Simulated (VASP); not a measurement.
These are PBEsol GGA, VASP's PBE PAW potentials (set 64) (plane waves; VASP 6.6.1) values and carry that method's errors.

Gaps are without spin-orbit coupling.

The volume per atom comes out as 21.98 Å³/atom and the band gap (over mesh and band path) comes out as 0.32 eV. The smallest direct gap (over mesh and band path) is 0.72 eV.

### Question
Which relaxed crystal gives these values?
(A) AlGaP2, P-4m2 (115)
(B) NaI, Fm-3m (225)
(C) GeSe, Pnma (62)
(D) ZnGeP2, I-42d (122)

### Answer
C, GeSe, Pnma (62)
